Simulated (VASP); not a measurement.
Here is the system:

```
CELL_PARAMETERS angstrom
      4.28085     0.00000     0.00000
      0.00000     4.28085     0.00000
      0.00000     0.00000     4.28085
ATOMIC_POSITIONS crystal
  Tl 0.00000 0.00000 0.00000
  I  0.50000 0.50000 0.50000
```

Level of theory: PBE GGA, VASP's PBE PAW potentials (set 64) (plane waves; VASP). Settings: 400 eV cut-off, 6×6×6 Γ-centred mesh, Gaussian smearing of 0.050 eV, potentials Tl_d I.

### Question
Estimate the energy per atom (σ→0).

### Answer

- energy per atom (σ→0): -241.6 kJ/mol-atom

The structure comes from a computed database's TlI entry (Pm-3m); how it stands against other phases isn't given here. It was relaxed first.
